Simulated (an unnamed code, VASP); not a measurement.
## ZnSe in two plane-wave programs

One calculation is typed for both programs; each brings its own data sets. How far apart do they land? The cell is generated by rule, not measured, and may not be a known phase. The structure shown is the end of the unnamed-code relaxation below.

Program: the unnamed code. Level of theory: plane waves, with VASP 6.6.1 beside it; PBEsol. Results are calculated unless marked as measured.

### Step 1. The structure

It takes space group R3m (No. 160, trigonal). The conventional cell has a = 4.059 Å, b = 4.059 Å, c = 9.635 Å, α = 90.00°, β = 90.00°, γ = 120.00°. Nearest to Zn lie 4 Se at 2.44 to 2.47 Å. Nearest to Se lie 4 Zn at 2.44 to 2.47 Å. Farther neighbours and most contacts between anions are not listed.

### Step 2. The unnamed code: relaxation, PBEsol

The unnamed code runs on its default PAW (the set named soft_2) files.

This run makes the geometry at which the two programs are then compared.

Contents of input.yaml:

```yaml
crystal:
  lattice:
    - [4.059, 0.0, 0.0]
    - [-2.0295, 3.515197114, 0.0]
    - [0.0, 0.0, 9.9416165741]
  atoms:
    - { symbol: Zn, position: [0.0, 0.0, 0.0] }
    - { symbol: Se, position: [0.0, 0.0, 0.25] }
    - { symbol: Zn, position: [0.3333333333, 0.6666666667, 0.3333333333] }
    - { symbol: Se, position: [0.3333333333, 0.6666666667, 0.5833333333] }
    - { symbol: Zn, position: [0.6666666667, 0.3333333333, 0.6666666667] }
    - { symbol: Se, position: [0.6666666667, 0.3333333333, 0.9166666667] }
kpoints:
  mp_grid: { grid: [6, 6, 4] }
scf:
  occupations: { method: fixed }
  max_iter: 120
hamiltonian:
  xc: pbesol
output: {}
relax:
  f_tol: 0.01
  max_steps: 40
  cell: { fix: [a, b, angles] }
```

Run with:

```bash
$ dft run input.yaml --threads 4 --pin off --max-ram 8192MiB --backend cpu --events-out ev --progress --plain --runs-dir out
```

Numbers of over 12 decimals in the logs are rounded to 6 here.

What it wrote:

```text
Engine: dft, aarch64-unknown-linux-gnu
Pseudopotentials: kind: paw
Pseudopotential: Zn, paw, valence charge 12, recommended cutoff 420 eV (normal), Zn.paw
Pseudopotential: Se, paw, valence charge 16, recommended cutoff 420 eV (normal), Se.paw
Functional definition: PBEsol
  exchange = pbesol_x
  correlation = pbesol_c
Crystal: 6 atoms, lattice volume = 141.849 Å³
Basis set: ecut = 420 eV, 2793 PW (Γ), exchange–correlation on 60×60×144 points (8 copies of the dense FFT grid, shifted against one another)
Bands: 51, of which v1, the nominal top of the filled ones, is band 42 counted from 1 (41 counted from 0)
Symmetry: 18 space group operations
Space group: R3m (ITA 160), of the structure as read, at distance tolerance 5.2e-5 Å
k-points: 24 of 144 (time reversal used)
Non-local potential: Zn, projectors of the file, l = 0: 2, l = 1: 2, l = 2: 3, l = 3: 1
Non-local potential: Se, projectors of the file, l = 0: 2, l = 1: 2, l = 2: 3, l = 3: 1
PAW form: soft (Blöchl's): semilocal exchange-correlation on the pseudo side does not see the compensation charge
PAW frozen core: Zn, regenerated for the run's functional, and the local potential with it (the file was generated under x = pbe(κ = 0.804, μ = 0.219515), c = pbe(β = 0.066725))
PAW frozen core: Se, regenerated for the run's functional, and the local potential with it (the file was generated under x = pbe(κ = 0.804, μ = 0.219515), c = pbe(β = 0.066725))
PAW one-centre angular grid: Zn, 590 points (default); XC on 64 Gauss nodes
PAW one-centre angular grid: Se, 590 points (default); XC on 64 Gauss nodes
Initial density: superposition of atomic densities (neutral atoms: chi_scale 0, normalization atom), corrected by the library's trained network
Initial wavefunctions: pseudopotential atomic-orbital guess
Functional: x = pbesol(κ = 0.804, μ = 0.123457), c = pbesol(β = 0.046)
SCF iter   1: F=—  HF=-26119.281499 eV  |F-HF|=—  |Δ(HF+E_count)|=         —  Δρ=3.68e-3  dr2=2.03e-2  ethr=1.77e-3  ⟨swp⟩=5.1  Hψ=4237  notcnv=0  defer=154
preconditioner: auto → Resta (q_TF=auto, 2.500 Å⁻¹)  ε∞=5.4  [insulator: Δε(μ)=0.990 eV  Ē_g=10.880 eV  n_scr=36 (ndim 8)  ℏωp=22.9 eV  f_vac=0.129  ε∞_Penn≈5.4]
SCF iter   2: F=—  HF=-26119.275168 eV  |F-HF|=—  |Δ(HF+E_count)|=   6.33e-3  Δρ=1.31e-3  dr2=4.63e-3  ethr=2.41e-5  ⟨swp⟩=2.0  Hψ=2059  notcnv=0  defer=161
SCF iter   3: F=—  HF=-26119.274547 eV  |F-HF|=—  |Δ(HF+E_count)|=   6.21e-4  Δρ=1.04e-3  dr2=1.43e-3  ethr=5.51e-6  ⟨swp⟩=2.0  Hψ=1791  notcnv=0  defer=114
automatic band count: iteration 3 solves 49 bands in place of 51: the levels show a gap, and the empty bands left out lie too high to hold charge; the band table lists the bands solved (type scf.n_extra_bands for more)
SCF iter   4: F=—  HF=-26119.274316 eV  |F-HF|=—  |Δ(HF+E_count)|=   2.31e-4  Δρ=3.34e-4  dr2=2.05e-4  ethr=1.70e-6  ⟨swp⟩=2.0  Hψ=1755  notcnv=0  defer=114
SCF iter   5: F=—  HF=-26119.274427 eV  |F-HF|=—  |Δ(HF+E_count)|=   1.12e-4  Δρ=1.33e-4  dr2=3.11e-5  ethr=2.44e-7  ⟨swp⟩=2.1  Hψ=1784  notcnv=0  defer=76
SCF iter   6: F=—  HF=-26119.274454 eV  |F-HF|=—  |Δ(HF+E_count)|=   2.63e-5  Δρ=2.67e-5  dr2=8.09e-7  ethr=3.70e-8  ⟨swp⟩=2.0  Hψ=1779  notcnv=0  defer=45
SCF iter   7: F=—  HF=-26119.274455 eV  |F-HF|=—  |Δ(HF+E_count)|=   1.50e-6  Δρ=8.23e-6  dr2=8.45e-8  ethr=1.19e-10  ⟨swp⟩=3.0  Hψ=5175  notcnv=0
SCF iter   8: F=-26119.274455 eV  HF=-26119.274455 eV  |F-HF|=8.89e-9  |Δ(HF+E_count)|=   6.53e-8  Δρ=2.13e-6  dr2=6.65e-9  ethr=1.01e-10  ⟨swp⟩=4.5  Hψ=4411  notcnv=0
SCF 1 converged in 8 iterations: F = -26119.274455 eV  dr2 = 6.65e-9
  greatest PAW one-centre occupation: 1.000 electrons in one spin orbital (limit 2), on the Se atom at site 5 (counted from 0), in its partial waves of l = 2
relax step   1: F+E_penalty+E_count = -26119.27445507 eV  Δ(F+E_penalty+E_count) = +0.000e0 eV  max|allowed force component| = 4.935e-4 eV/Å  Δτ_max = 0.0000 Å  P = -3.215 GPa  Ω = 141.849 Å³  fix = [a, b, alpha, beta, gamma]  reactions: a -3.199, b -3.199 GPa  (8 SCF iters, dr2 threshold 1.00e-7 eV, accepted)
[...]
relax step   2: F+E_penalty+E_count = -26119.31983876 eV  Δ(F+E_penalty+E_count) = -4.538e-2 eV  max|allowed force component| = 1.902e-2 eV/Å  Δτ_max = 0.0172 Å  P = -1.727 GPa  Ω = 137.941 Å³  energy of the carried Pulay correction = +1.165e-3 eV  fix = [a, b, alpha, beta, gamma]  reactions: a -2.380, b -2.380 GPa  (7 SCF iters, dr2 threshold 6.00e-7 eV, accepted)
[...]
relax step   3: F+E_penalty+E_count = -26119.32052971 eV  Δ(F+E_penalty+E_count) = -6.909e-4 eV  max|allowed force component| = 4.553e-3 eV/Å  Δτ_max = 0.0008 Å  P = -1.528 GPa  Ω = 137.475 Å³  energy of the carried Pulay correction = +1.306e-3 eV  fix = [a, b, alpha, beta, gamma]  reactions: a -2.295, b -2.295 GPa  (5 SCF iters, dr2 threshold 4.40e-7 eV, accepted)
[...]
relax step   4: F+E_penalty+E_count = -26119.31927386 eV  Δ(F+E_penalty+E_count) = +1.256e-3 eV  max|allowed force component| = 4.462e-3 eV/Å  Δτ_max = 0.0000 Å  P = -1.530 GPa  Ω = 137.475 Å³  fix = [a, b, alpha, beta, gamma]  reactions: a -2.296, b -2.296 GPa  stress off target by 3.84e-3 GPa on what of the cell is left free  SCF on the basis re-selected at this cell (its energy is not comparable with the rows above)  (7 SCF iters)
basis re-selected at this cell: Δ(F+E_penalty+E_count) = +1.256e-3 eV, ΔP = -0.002 GPa vs the last step (what re-selecting the basis moved, of the pressure what is left beyond the Pulay correction that the steps carried, after the strain that the cell walked since its last selection, with what the two solves' SCF thresholds leave and, on support functions, any second-order correction that the steps lacked; it is no m [...]
SCF converged after 7 iterations
Free energy (F): -26119.319274 eV
Harris-Foulkes:  -26119.319274 eV  (|F-HF|=7.28e-12)
Internal energy: -26119.319274 eV  (E = F + TS)
E sigma→0 (E₀):  -26119.319274 eV
Fermi energy:    6.660765 eV
--- Per-component energies (eV) ---
  E_band       = -1164.253294
  E_kinetic    = 749.434893
  E_local      = -13213.381442  (includes V_loc(G=0)·N_el)
  E_nonlocal   = 68.596978
  E_hartree    = 6109.292571
  E_xc         = -716.325546
  E_vxc        = -450.954164  (∫ρ·V_xc dr)
  E_paw        = -10977.240516  (= ΣΔE_a)
  E_vpaw       = -536.531710  (= ΣTr[D̂ρ^β])
  E_aug_tail   = -0.002810  (compensation charges beyond the density's cutoff)
  E_ewald      = -8145.110818
  E_core_change = 5.417416  (= ΣΔE_core)
  E_smearing   = -0.000000  (= −TS)
  E_closure    = 0.000000  (closes the sum)
  Σ components = -26119.319274   (vs F -26119.319274, Δ=0.00e0)
--- Forces (eV/Å), atoms counted from 1 ---
  atom   1  Zn     0.00000000     0.00000000     0.00446206
  atom   2  Se    -0.00000000    -0.00000000    -0.00446202
  atom   3  Zn     0.00000000     0.00000000     0.00446206
  atom   4  Se    -0.00000000    -0.00000000    -0.00446202
  atom   5  Zn     0.00000000     0.00000000     0.00446206
  atom   6  Se    -0.00000000    -0.00000000    -0.00446202
  max |Σ_I F_I| component: 1.44e-7 eV/Å
--- Stress (GPa, compression-positive) ---
       -2.296462       0.000000       0.000000
        0.000000      -2.296462       0.000000
       -0.000000       0.000000       0.003844
  P = ⅓ Tr σ = -1.5297 GPa (-15.297 kbar)
--- Relaxed structure (3 steps of the walk, 3 accepted, 1 SCFs on fresh bases) ---
  F+E_penalty+E_count = -26119.31927386 eV   max|allowed force component| = 4.462e-3 eV/Å   (the final SCF, on the basis selected at the relaxed cell)
  cell:  # Å, volume = 137.4745 Å³
    - [4.059000, 0, 0]
    - [-2.029500, 3.515197, 0]
    - [0, 0, 9.635039]
  atoms:
    - { symbol: Zn, position: [0, 0, -0.00181083] }
    - { symbol: Se, position: [0, 0, 0.251811] }
    - { symbol: Zn, position: [0.333333, 0.666667, 0.331523] }
    - { symbol: Se, position: [0.333333, 0.666667, 0.585144] }
    - { symbol: Zn, position: [0.666667, 0.333333, 0.664856] }
    - { symbol: Se, position: [0.666667, 0.333333, 0.918477] }
```

The job ended after 12 s (4 threads of Arm Neoverse V2, shared host; peak memory 0.51 GiB).

### Step 3. VASP: single point, PBEsol

The same cell, functional and mesh now go to VASP, with its own data sets.

Lines of VASP's logs that name or quote its potential files are left out.

Contents of INCAR:

```
SYSTEM = ZnSe
PREC = Accurate
ENCUT = 500
EDIFF = 1E-06
NELM = 120
ISMEAR = 0
SIGMA = 0.01
LREAL = .FALSE.
ALGO = Normal
GGA = PS
NBANDS = 33
LORBIT = 11
LWAVE = .FALSE.
LCHARG = .FALSE.
ISIF = 2
LASPH = .TRUE.
GGA_COMPAT = .FALSE.
EFERMI = MIDGAP
KPAR = 2
```

Contents of POSCAR:

```
ZnSe
1.0
    4.0590000000      0.0000000000      0.0000000000
   -2.0295000000      3.5151971140      0.0000000000
    0.0000000000      0.0000000000      9.6350385098
Zn Se
3 3
Direct
    0.0000000000      0.0000000000      0.9981891727
    0.3333333333      0.6666666667      0.3315225060
    0.6666666667      0.3333333333      0.6648558394
    0.0000000000      0.0000000000      0.2518108273
    0.3333333333      0.6666666667      0.5851441606
    0.6666666667      0.3333333333      0.9184774940
```

Contents of KPOINTS:

```
Automatic mesh
0
Gamma
6 6 4
0 0 0
```

PAW data sets: Zn and Se (PBE family, release 64).

Run with:

```bash
$ mpirun -np 2 vasp_std
```

What it wrote:

```text
[banner, memory and clock lines left out]
running    2 mpi-ranks, on    1 nodes
 distrk:  each k-point on    1 cores,    2 groups
 distr:  one band on    1 cores,    1 groups

 POSCAR found type information on POSCAR ZnSe
 POSCAR found :  2 types and       6 ions
|                                                                             |
|               ----> ADVICE to this user running VASP <----                  |
|                                                                             |
|     You enforced a specific xc type in the INCAR file but a different       |
|     [... a line on the potential file left out ...]
|     I HOPE YOU KNOW WHAT YOU ARE DOING!                                     |
|                                                                             |

 LDA part: xc-table for (Slater+PW92), standard interpolation
 POSCAR, INCAR and KPOINTS ok, starting setup
 FFT: planning ... GRIDC
 FFT: planning ... GRID_SOFT
 FFT: planning ... GRID
 WAVECAR not read
 entering main loop
       N       E                     dE             d eps       ncg     rms          rms(c)
DAV:   1     0.375924326149E+03    0.37592E+03   -0.24843E+04  1584   0.183E+03
DAV:   2     0.190662173680E+02   -0.35686E+03   -0.34814E+03  1610   0.390E+02
DAV:   3    -0.201363416632E+02   -0.39203E+02   -0.38918E+02  1887   0.129E+02
DAV:   4    -0.211887525675E+02   -0.10524E+01   -0.10503E+01  1782   0.208E+01
DAV:   5    -0.211984992793E+02   -0.97467E-02   -0.97434E-02  1881   0.197E+00    0.798E+00
DAV:   6    -0.202976360356E+02    0.90086E+00   -0.26366E+00  2017   0.391E+01    0.623E+00
DAV:   7    -0.202890416904E+02    0.85943E-02   -0.15186E+00  1673   0.638E+00    0.251E+00
DAV:   8    -0.202817181235E+02    0.73236E-02   -0.44187E-02  2012   0.277E+00    0.635E-01
DAV:   9    -0.202804421051E+02    0.12760E-02   -0.12812E-02  1862   0.188E+00    0.127E-01
DAV:  10    -0.202804054433E+02    0.36662E-04   -0.12356E-03  1935   0.403E-01    0.730E-02
DAV:  11    -0.202805222625E+02   -0.11682E-03   -0.42720E-04  1950   0.178E-01    0.206E-02
DAV:  12    -0.202805163281E+02    0.59345E-05   -0.14921E-04  2091   0.176E-01    0.701E-03
DAV:  13    -0.202805187167E+02   -0.23886E-05   -0.15212E-05  1750   0.278E-02    0.451E-03
DAV:  14    -0.202805182389E+02    0.47774E-06   -0.18063E-06  1314   0.136E-02
   1 F= -.20280518E+02 E0= -.20280518E+02  d E =0.000000E+00
```

Hardware: 2 MPI ranks of Intel Xeon 6975P-C (Granite Rapids), shared host.

From OUTCAR (step 3):

```text
ion  position               nearest neighbor table
   1  0.000  0.000  0.998-   4 2.44   6 2.47   6 2.47   6 2.47
   2  0.333  0.667  0.332-   5 2.44   4 2.47   4 2.47   4 2.47
   3  0.667  0.333  0.665-   6 2.44   5 2.47   5 2.47   5 2.47
   4  0.000  0.000  0.252-   1 2.44   2 2.47   2 2.47   2 2.47
   5  0.333  0.667  0.585-   2 2.44   3 2.47   3 2.47   3 2.47
   6  0.667  0.333  0.918-   3 2.44   1 2.47   1 2.47   1 2.47

  LATTYP: Found a hexagonal cell.
 ALAT       =     4.0590000000
 C/A-ratio  =     2.3737468612

 Subroutine GETGRP returns: Found  6 space group operations
 (whereof  6 operations were pure point group operations)

The static configuration has the point symmetry C_3v.

 Found     24 irreducible k-points:

   k-points           NKPTS =     24   k-points in BZ     NKDIM =     24   number of bands    NBANDS=     33

   dimension x,y,z NGX =    30 NGY =   30 NGZ =   70
   dimension x,y,z NGXF=    60 NGYF=   60 NGZF=  140

   ENCUT  =  500.0 eV  36.75 Ry    6.06 a.u.   7.40  7.40 17.57*2*pi/ulx,y,z

   NELECT =      54.0000    total number of electrons

 k-points in reciprocal lattice and weights: Automatic mesh
   0.00000000  0.00000000  0.00000000       0.007
   0.16666667  0.00000000  0.00000000       0.042
   0.33333333  0.00000000  0.00000000       0.042
   0.50000000  0.00000000  0.00000000       0.021
   0.16666667  0.16666667  0.00000000       0.042
   0.33333333  0.16666667  0.00000000       0.083
   0.33333333  0.33333333  0.00000000       0.014
   0.00000000  0.00000000  0.25000000       0.014
   0.16666667  0.00000000  0.25000000       0.042
[...]
0.33333333  0.16666667  0.50000000       0.083
   0.33333333  0.33333333  0.50000000       0.014

 average (electrostatic) potential at core
       1 -36.9729       2 -36.9729       3 -36.9729       4 -55.9743       5 -55.9743
       6 -55.9743

 E-fermi :   2.0505

 k-point     1 :       0.0000    0.0000    0.0000
  band No.  band energies     occupation
    ...
     23       0.6515      2.00000
     24       0.6515      2.00000
     25       1.3755      2.00000
     26       1.3755      2.00000
     27       1.5377      2.00000
     28       2.5633      0.00000
     29       3.8082      0.00000
     30       3.8082      0.00000
     31       7.0459      0.00000
     32       7.0459      0.00000
    ...

 k-point     2 :       0.1667    0.0000    0.0000
  band No.  band energies     occupation
    ...
     23      -0.1067      2.00000
     24       0.0796      2.00000
     25       0.6336      2.00000
     26       1.0235      2.00000
     27       1.2576      2.00000
     28       3.9749      0.00000
     29       4.8282      0.00000
     30       4.9477      0.00000
     31       6.7861      0.00000
     32       6.8746      0.00000
    ...

 k-point     3 :       0.3333    0.0000    0.0000
  band No.  band energies     occupation
    ...
     23      -0.7062      2.00000
     24      -0.5813      2.00000
     25       0.2752      2.00000
     26       0.4305      2.00000
     27       0.5043      2.00000
     28       4.6006      0.00000
     29       4.7485      0.00000
     30       5.3085      0.00000
     31       5.5512      0.00000
     32       7.2260      0.00000
    ...

  Total       -1.7730623     -1.7730623      0.2115300      0.0000000      0.0000000      0.0000000
  in kB      -20.6639048    -20.6639048      2.4652469      0.0000000      0.0000000      0.0000000
  external PRESSURE =     -12.9541876 kB  Pullay stress =       0.0000000 kB

  energy-cutoff  :      500.00
  volume of cell :      137.47
      direct lattice vectors                 reciprocal lattice vectors
     4.059000000  0.000000000  0.000000000     0.246366100  0.142239534  0.000000000
    -2.029500000  3.515197114  0.000000000     0.000000000  0.284479068  0.000000000
     0.000000000  0.000000000  9.635038510     0.000000000  0.000000000  0.103787857

 POSITION                                       TOTAL-FORCE (eV/Angst)
 -----------------------------------------------------------------------------------
      0.00000      0.00000      9.61759         0.000000      0.000000      0.002226
     -0.00000      2.34346      3.19423         0.000000      0.000000      0.002226
      2.02950      1.17173      6.40591         0.000000     -0.000000      0.002226
      0.00000      0.00000      2.42621         0.000000      0.000000     -0.002226
     -0.00000      2.34346      5.63789        -0.000000     -0.000000     -0.002226
      2.02950      1.17173      8.84957        -0.000000      0.000000     -0.002226
 -----------------------------------------------------------------------------------
    total drift:                                0.000001     -0.000000     -0.000305

  FREE ENERGIE OF THE ION-ELECTRON SYSTEM (eV)
  ---------------------------------------------------
  free  energy   TOTEN  =       -20.2805182389 eV

  energy  without entropy=      -20.2805182389  energy(sigma->0) =      -20.28051824

 total charge
# of ion       s       p       d       tot
------------------------------------------
    1        0.536   0.444   9.784  10.764
    2        0.536   0.444   9.784  10.764
    3        0.536   0.444   9.784  10.764
    4        1.438   2.407   0.030   3.875
    5        1.438   2.407   0.030   3.875
    6        1.438   2.407   0.030   3.875
--------------------------------------------------
tot          5.922   8.554  29.441  43.917

[... 3 further parts left out ...]
```

The run ends at a pressure of -1.30 GPa, with forces up to 0.0022 eV/Å.

### Step 4. Side by side

Known differences besides the potentials themselves: fixed occupations in the unnamed code, narrow Gaussian smearing in VASP; the data sets hold 84 valence electrons in the unnamed code (on its default PAW (the set named soft_2) files) and 54 in VASP; the cutoff is 420 eV in the unnamed code and 500 eV in VASP; the unnamed code makes its cores anew for this functional, VASP keeps those of its PBE data sets; the unnamed code's pressure holds a Pulay correction, VASP's none. Total energies have different zeros and are not compared.

Compared:

```csv
quantity,unnamed code,VASP,difference
pressure (GPa),-1.53,-1.30,-0.23
gap on the k mesh (eV),1.024,1.026,-0.002
```

The largest component of a force difference here is 2 meV/Å. A gap on the mesh is an upper bound, since the band edges may lie between its points.

### Step 5. Summary of results

```
difference in gap on the k mesh (single point, PBEsol) : -0.0020 eV
```

In words: The difference in gap on the k mesh is -0.0020 eV (single point, PBEsol), within the 0.08 eV picked in this series as the mark of a large difference. The data sets hold unlike numbers of valence electrons (84 in the unnamed code and 54 in VASP), so part of the differences may come from the potentials. Such differences can come from data sets, numerical settings and the points named under the comparisons, not from the functional's error against experiment.

[Lines on the potential files, build, host, timing and source positions are cut from VASP's logs without a mark.]

[Logs are printed without paths, hosts, clocks, repeated set-up lines and the standing remarks that a program may print on its own settings, such as how far it seeks lower states.]

[Hosts, paths, dates, database ids (printed as entryN), source tags and the programs' standing remarks are cut or masked in the printed files.]

[VASP runs that did not converge can be left out without a line of their own.]
